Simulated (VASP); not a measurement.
# A VASP study of SiOF (BLYP): structure first, properties next

Aim: relax SiOF, then compute properties on the relaxed cell. The steps: full relaxation (BLYP), second relaxation, single point with fields (BLYP), bands along the symmetry lines (BLYP), total and projected DOS (BLYP), independent-particle dielectric function (BLYP), zone-centre phonons (BLYP) and self-consistent run (BLYP), changed input. The cell is invented: it takes the structure of a Materials Project entry for TiOF (space group 123 there), with some of its atoms replaced by other elements, volume scaled by an estimate. It may not be a known or stable phase.

Calculated with VASP 6.6.1; BLYP; plane waves and PAW (Si, F, O); invented cell.

## 1. The starting structure

Before any relaxation, the start is as follows. Symmetry: P4/mmm, No. 123, tetragonal system. Conventional cell: a = 3.114 Å, b = 3.114 Å, c = 4.281 Å, α = 90.00°, β = 90.00°, γ = 90.00°. Nearest to Si lie 2 F at 2.14 Å and 4 O at 2.20 Å. F has 2 Si at 2.14 Å nearest. Nearest to O lie 4 Si at 2.20 Å. It derives from TiOF. it takes the structure of a Materials Project entry for TiOF (space group 123 there), with some of its atoms replaced by other elements, volume scaled by an estimate. Farther neighbours and most contacts between anions are not listed.

Structure file:

```xyz
3
Lattice="3.1137 0.0000 0.0000 0.0000 3.1137 0.0000 0.0000 0.0000 4.2805" Properties=species:S:1:pos:R:3 pbc="T T T"
Si    0.0000    0.0000    0.0000
F     0.0000    0.0000    2.1403
O     1.5568    1.5568    0.0000
```

## 2. Full relaxation (BLYP)

Properties are meant for the cell that this level of theory prefers, so cell and atoms are relaxed first (ISIF = 3) until forces and stress are small; EDIFFG sets the threshold. BLYP comes from molecular chemistry and underbinds dense solids.

Input file INCAR:

```
SYSTEM = SiOF
PREC = Accurate
ENCUT = 520
EDIFF = 1E-06
NELM = 100
ISMEAR = 0
SIGMA = 0.05
LREAL = .FALSE.
ALGO = Normal
GGA = B5
ALDAX = 1
AGGAX = 1
AGGAC = 1
ALDAC = 0
LORBIT = 11
LWAVE = .FALSE.
LCHARG = .FALSE.
IBRION = 2
NSW = 60
ISIF = 3
EDIFFG = -0.01
```

Input file POSCAR:

```
SiOF
1.0
    3.1136550000      0.0000000000      0.0000000000
    0.0000000000      3.1136550000      0.0000000000
    0.0000000000      0.0000000000      4.2805400000
Si F O
1 1 1
Direct
    0.0000000000      0.0000000000      0.0000000000
    0.0000000000      0.0000000000      0.5000000000
    0.5000000000      0.5000000000      0.0000000000
```

Input file KPOINTS:

```
Automatic mesh
0
Gamma
7 7 5
0 0 0
```

Potentials, in the order of the species: Si, F and O (PBE family, release 64).

Launch:

```
$ mpirun -np 1 vasp_std
```

What it wrote:

```text
[banner, memory and clock lines left out]
running    1 mpi-ranks, on    1 nodes
 distrk:  each k-point on    1 cores,    1 groups
 distr:  one band on    1 cores,    1 groups

 POSCAR found type information on POSCAR SiF O
 POSCAR found :  3 types and       3 ions
|                                                                             |
|               ----> ADVICE to this user running VASP <----                  |
|                                                                             |
|     You enforced a specific xc type in the INCAR file but a different       |
|     [... a line on the potential file left out ...]
|     I HOPE YOU KNOW WHAT YOU ARE DOING!                                     |
|                                                                             |

 LDA part: xc-table for (Slater(with rela. corr.)+VWN5), standard interpolation
 POSCAR, INCAR and KPOINTS ok, starting setup
 FFT: planning ... GRIDC
 FFT: planning ... GRID_SOFT
 FFT: planning ... GRID
 WAVECAR not read
 entering main loop
       N       E                     dE             d eps       ncg     rms          rms(c)
DAV:   1     0.784837139781E+02    0.78484E+02   -0.86597E+03   720   0.122E+03
DAV:   2    -0.126657688819E+02   -0.91149E+02   -0.84008E+02   916   0.263E+02
DAV:   3    -0.176236347533E+02   -0.49579E+01   -0.49013E+01   896   0.650E+01
DAV:   4    -0.176688339575E+02   -0.45199E-01   -0.45177E-01   812   0.691E+00
DAV:   5    -0.176692990104E+02   -0.46505E-03   -0.46504E-03   848   0.682E-01    0.878E+00
DAV:   6    -0.155839970368E+02    0.20853E+01   -0.85858E+00   724   0.281E+01    0.410E+00
DAV:   7    -0.154618779177E+02    0.12212E+00   -0.62691E-01   752   0.852E+00    0.195E+00
DAV:   8    -0.154327902730E+02    0.29088E-01   -0.71236E-02   828   0.328E+00    0.962E-01
DAV:   9    -0.154276265387E+02    0.51637E-02   -0.37726E-02   828   0.200E+00    0.226E-01
DAV:  10    -0.154278406718E+02   -0.21413E-03   -0.43644E-03   756   0.741E-01    0.123E-01
DAV:  11    -0.154278900871E+02   -0.49415E-04   -0.50012E-04   816   0.271E-01    0.177E-02
DAV:  12    -0.154279018736E+02   -0.11786E-04   -0.46989E-05   776   0.754E-02    0.110E-02
DAV:  13    -0.154279027573E+02   -0.88368E-06   -0.39639E-06   840   0.182E-02
   1 F= -.15427903E+02 E0= -.15427513E+02  d E =-.154279E+02
 curvature:   0.00 expect dE= 0.000E+00 dE for cont linesearch  0.000E+00
 trial: gam= 0.00000 g(F)=  0.000E+00 g(S)=  0.132E+01 ort = 0.000E+00 (trialstep = 0.100E+01)
 search vector abs. value=  0.132E+01
 bond charge predicted
       N       E                     dE             d eps       ncg     rms          rms(c)
DAV:   1    -0.254409056849E+02   -0.10013E+02   -0.18766E+02   780   0.160E+02    0.253E+01
DAV:   2    -0.164054903944E+02    0.90354E+01   -0.41366E+01   748   0.641E+01    0.442E+00
DAV:   3    -0.162031003246E+02    0.20239E+00   -0.13821E+00   756   0.135E+01    0.232E+00
DAV:   4    -0.160964753312E+02    0.10662E+00   -0.15542E-01   764   0.436E+00    0.791E-01
DAV:   5    -0.160902302630E+02    0.62451E-02   -0.23302E-02   856   0.150E+00    0.247E-01
DAV:   6    -0.160905080450E+02   -0.27778E-03   -0.15522E-03   756   0.442E-01    0.649E-02
DAV:   7    -0.160904443385E+02    0.63706E-04   -0.20663E-04   848   0.182E-01    0.199E-02
DAV:   8    -0.160904493473E+02   -0.50088E-05   -0.28255E-05   780   0.606E-02    0.104E-02
DAV:   9    -0.160904507673E+02   -0.14200E-05   -0.37132E-06   692   0.247E-02    0.206E-03
DAV:  10    -0.160904507320E+02    0.35307E-07   -0.23476E-07   372   0.772E-03
   2 F= -.16090451E+02 E0= -.16090063E+02  d E =-.662548E+00
[...]
3 F= -.16104094E+02 E0= -.16103706E+02  d E =-.676191E+00
[...]
4 F= -.16103806E+02 E0= -.16103418E+02  d E =-.675903E+00
[...]
5 F= -.16104637E+02 E0= -.16104250E+02  d E =-.830864E-03
[...]
6 F= -.16104638E+02 E0= -.16104252E+02  d E =-.832400E-03
[...]
7 F= -.16104829E+02 E0= -.16104443E+02  d E =-.190974E-03
 trial-energy change:   -0.000191  1 .order   -0.000210   -0.000716    0.000296
 step:   0.6710(harm=  0.6953)  dis= 0.00000  next Energy=   -16.104877 (dE=-0.238E-03)
 bond charge predicted
       N       E                     dE             d eps       ncg     rms          rms(c)
DAV:   1    -0.161053214504E+02   -0.49244E-03   -0.85363E-03   772   0.105E+00    0.171E-01
DAV:   2    -0.161048916631E+02    0.42979E-03   -0.18600E-03   772   0.463E-01    0.251E-02
DAV:   3    -0.161048837397E+02    0.79233E-05   -0.46370E-05   732   0.770E-02    0.137E-02
DAV:   4    -0.161048789958E+02    0.47439E-05   -0.58546E-06   780   0.284E-02    0.561E-03
DAV:   5    -0.161048786488E+02    0.34697E-06   -0.94035E-07   360   0.997E-03
   8 F= -.16104879E+02 E0= -.16104492E+02  d E =-.240259E-03
 curvature:  -0.35 expect dE=-0.208E-07 dE for cont linesearch -0.457E-09
 trial: gam= 0.00140 g(F)=  0.228E-63 g(S)=  0.604E-07 ort =-0.983E-06 (trialstep = 0.920E+00)
 search vector abs. value=  0.592E-07
 reached required accuracy - stopping structural energy minimisation
```

It took 53 s on 1 MPI rank of Intel Xeon Platinum 8375C at 2.90GHz (Ice Lake), shared host; peak memory 0.15 GiB.

Lines that name or quote the potential files are left out of all logs, and their timing lines are given in words.

From OUTCAR (step 2):

```text
ion  position               nearest neighbor table
   1  0.000  0.000  0.000-   2 2.14   2 2.14   3 2.20   3 2.20   3 2.20   3 2.20
   2  0.000  0.000  0.500-   1 2.14   1 2.14
   3  0.500  0.500  0.000-   1 2.20   1 2.20   1 2.20   1 2.20

  LATTYP: Found a simple tetragonal cell.
 ALAT       =     3.1136550000
 C/A-ratio  =     1.3747637423

 Subroutine GETGRP returns: Found 16 space group operations
 (whereof 16 operations were pure point group operations)

The static configuration has the point symmetry D_4h.

 Found     30 irreducible k-points:

   k-points           NKPTS =     30   k-points in BZ     NKDIM =     30   number of bands    NBANDS=     12

   dimension x,y,z NGX =    24 NGY =   24 NGZ =   32
   dimension x,y,z NGXF=    48 NGYF=   48 NGZF=   64

   ENCUT  =  520.0 eV  38.22 Ry    6.18 a.u.   5.79  5.79  7.96*2*pi/ulx,y,z

   NELECT =      17.0000    total number of electrons

 k-points in reciprocal lattice and weights: Automatic mesh
   0.00000000  0.00000000  0.00000000       0.004
   0.14285714  0.00000000  0.00000000       0.016
   0.28571429  0.00000000  0.00000000       0.016
   0.42857143  0.00000000  0.00000000       0.016
   0.14285714  0.14285714  0.00000000       0.016
   0.28571429  0.14285714  0.00000000       0.033
   0.42857143  0.14285714  0.00000000       0.033
   0.28571429  0.28571429  0.00000000       0.016
   0.42857143  0.28571429  0.00000000       0.033
[...]
0.42857143  0.28571429  0.40000000       0.065
   0.42857143  0.42857143  0.40000000       0.033

 average (electrostatic) potential at core
       1 -85.7129       2 -74.9998       3 -70.7641

 E-fermi :   6.8845

 k-point     1 :       0.0000    0.0000    0.0000
  band No.  band energies     occupation
    ...
      5       0.0535      2.00000
      6       1.7008      2.00000
      7       1.7008      2.00000
      8       2.6396      2.00000
      9       2.7875      2.00000
     10      12.1807      0.00000
     11      13.7245      0.00000
     12      14.6127      0.00000

 k-point     2 :       0.1429    0.0000    0.0000
  band No.  band energies     occupation
    ...
      5       0.1828      2.00000
      6       0.8490      2.00000
      7       1.6817      2.00000
      8       2.5700      2.00000
      9       4.2813      2.00000
     10      12.3839      0.00000
     11      14.1578      0.00000
     12      14.4560      0.00000

 k-point     3 :       0.2857    0.0000    0.0000
  band No.  band energies     occupation
    ...
      5       0.1638      2.00000
      6       0.5242      2.00000
      7       1.5992      2.00000
      8       2.3838      2.00000
      9       6.1156      2.00000
     10      11.5889      0.00000
     11      13.6041      0.00000
     12      14.0291      0.00000

  Total       -0.0007273     -0.0007273      0.0016426      0.0000000      0.0000000      0.0000000
  in kB       -0.0353832     -0.0353832      0.0799104      0.0000000      0.0000000      0.0000000
  external PRESSURE =       0.0030480 kB  Pullay stress =       0.0000000 kB

  energy-cutoff  :      520.00
  volume of cell :       32.93
      direct lattice vectors                 reciprocal lattice vectors
     2.910436483  0.000000000  0.000000000     0.343591075 -0.000000000  0.000000000
    -0.000000000  2.910436483  0.000000000    -0.000000000  0.343591075  0.000000000
    -0.000000000 -0.000000000  3.887856295    -0.000000000 -0.000000000  0.257211153

 POSITION                                       TOTAL-FORCE (eV/Angst)
 -----------------------------------------------------------------------------------
     -0.00000     -0.00000      0.00000        -0.000000     -0.000000      0.000000
     -0.00000     -0.00000      1.94393        -0.000000     -0.000000      0.000000
      1.45522      1.45522      0.00000         0.000000      0.000000      0.000000
 -----------------------------------------------------------------------------------
    total drift:                                0.000000     -0.000000     -0.000000

  FREE ENERGIE OF THE ION-ELECTRON SYSTEM (eV)
  ---------------------------------------------------
  free  energy   TOTEN  =       -16.1048786488 eV

  energy  without entropy=      -16.1041049369  energy(sigma->0) =      -16.10449179

 reached required accuracy - stopping structural energy minimisation

 total charge
# of ion       s       p       d       tot
------------------------------------------
    1        0.848   0.500   0.000   1.349
    2        1.735   4.356   0.000   6.091
    3        1.577   3.411   0.000   4.988
--------------------------------------------------
tot          4.161   8.267   0.000  12.428

[... 3 further parts left out ...]
```

This run has no spin polarisation. Its electron count is odd, so without a moment it is a metal by construction. The k-mesh is coarse for a metal. The PAW data sets were made with PBE, which is usual practice but a small mismatch for other functionals. After so large a change of volume the plane waves of the start cell no longer fit, so the final stress carries a basis-set error. The run keeps the 16 symmetry operations of its start, so it cannot find a distortion of lower symmetry.

Step by step:

```tsv
step	energy less that of the first step (eV)	largest force (eV/Å)	pressure (GPa)	volume (Å³)
1	0.0000	0.0000	-20.06	41.50
2	-0.6625	0.0000	4.73	31.94
3	-0.6762	0.0000	0.19	32.88
4	-0.6759	0.0000	-0.51	33.04
5	-0.6767	0.0000	-0.58	33.06
6	-0.6767	0.0000	-0.59	33.06
7	-0.6769	0.0000	0.25	32.87
8	-0.6770	0.0000	0.00	32.93
```

```tsv
conventional cell, symmetrised	before	after	change
a (Å)	3.114	2.910	-6.5 %
b (Å)	3.114	2.910	-6.5 %
c (Å)	4.281	3.888	-9.2 %
volume (Å³/atom)	13.83	10.98	-20.6 %
```

The relaxed structure:

```cif
data_structure
_symmetry_space_group_name_H-M 'P 1'
_symmetry_Int_Tables_number 1
_cell_length_a 2.9104
_cell_length_b 2.9104
_cell_length_c 3.8879
_cell_angle_alpha 90.000
_cell_angle_beta 90.000
_cell_angle_gamma 90.000
_cell_volume 32.93
loop_
_atom_site_label
_atom_site_type_symbol
_atom_site_fract_x
_atom_site_fract_y
_atom_site_fract_z
_atom_site_occupancy
Si1 Si 0.00000 0.00000 0.00000 1
F2 F 0.00000 0.00000 0.50000 1
O3 O 0.50000 0.50000 0.00000 1
```

Numbers from this step:

* electrons: 17
* bands: 12
* irreducible k-points: 30
* symmetry operations: 16
* free energy (TOTEN): -16.10 eV
* energy at zero smearing: -16.10 eV
* Fermi energy: 6.885 eV
* pressure: 3.05e-4 GPa
* metallic: yes
* SCF cycles over all ionic steps: 55

It ends with forces that vanish by symmetry and a pressure of 0.00 GPa.

(Part 1 of 4 ends here.)

[Lines on the potential files, build, host, timing and source positions are cut from VASP's logs without a mark.]

[Logs are printed without paths, hosts, clocks, repeated set-up lines and the standing remarks that a program may print on its own settings, such as how far it seeks lower states.]

[Hosts, paths, dates, database ids (printed as entryN), source tags and the programs' standing remarks are cut or masked in the printed files.]

[A measured line is paired with the nearest computed mode of its activity, which favours agreement.]

[In band tables of VASP the shares of atoms and orbitals are scaled to a sum of 1 inside the atoms' spheres.]
